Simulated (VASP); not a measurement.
VASP runs on Sn (space group I4_1/amd) share one base input (PBE GGA, plane waves, VASP's PBE PAW potentials (set 64)) and change the settings named in each case.

**INCAR**
```
# general
SYSTEM   =  Sn
PREC     =  Accurate
ENCUT    =  300
LREAL    =  .FALSE.   # projection in real space or not
LASPH    =  .TRUE.   # aspherical one-centre terms

# electronic loop
EDIFF    =  1E-6
NELM     =  100
ALGO     =  Normal   # blocked Davidson
LMAXMIX  =  4

# smearing
ISMEAR   =  0   # Gaussian
SIGMA    =  0.05   # width (eV)

# functional
GGA      =  PE

# ions
ISIF     =  2

# output
LWAVE    =  .FALSE.
LCHARG   =  .FALSE.
```

**KPOINTS**
```
kpoints
0
G
8 8 8
0 0 0
```

### POSCAR
```
Sn
5.9902420
 -0.5000000000   0.5000000000   0.2719768250
  0.5000000000  -0.5000000000   0.2719768250
  0.5000000000   0.5000000000  -0.2719768250
Sn
2
direct
  0.7500000000   0.2500000000   0.5000000000
  0.0000000000   0.0000000000   0.0000000000
```

POTCAR, in this order: Sn_d (PBE.64 set). Program: vasp_std.

```
change                                                                                                              E(σ→0) (eV/atom)  pressure (GPa)  −TS (eV)
------------------------------------------------------------------------------------------------------------------  ----------------  --------------  --------
base run                                                                                                                     -3.7946           -1.59   -0.0019
GGA = PS                                                                                                                     -4.2214               ?   -0.0019
GGA_COMPAT = .FALSE., LNONCOLLINEAR = .TRUE., LSORBIT = .TRUE., MAGMOM = 0.0 0.0 0.0 0.0 0.0 0.0, program vasp_ncl           -3.8501               ?         ?
KPOINTS 1×1×1 Γ-centred mesh                                                                                                 -4.4253            0.65    0.0000
```

**Question.** Complete the blanks.

**Answer.** 
- GGA = PS, pressure (GPa): -4.17
- GGA_COMPAT = .FALSE., LNONCOLLINEAR = .TRUE., LSORBIT = .TRUE., MAGMOM = 0.0 0.0 0.0 0.0 0.0 0.0, program vasp_ncl, pressure (GPa): -1.56
- GGA_COMPAT = .FALSE., LNONCOLLINEAR = .TRUE., LSORBIT = .TRUE., MAGMOM = 0.0 0.0 0.0 0.0 0.0 0.0, program vasp_ncl, −TS (eV): -0.0016

Energies of different potentials or functionals have different zeros.  Unless said otherwise, spin-orbit coupling is left out, though it shifts the bands of the heavy elements here. At 300 eV the pressure can carry a Pulay error.

Left out are runs that ran out of time, are held back, or changed the cell or the kind of run, fixed moments of cells without a moment, rows past the twelfth, gaps on odd meshes, pressures of charged cells and columns that move by less than the noise.

The structure comes from a computed database's Sn entry; how it stands against other phases isn't given here. The cell was not relaxed at this level, its lattice was scaled by up to 2.5 %.
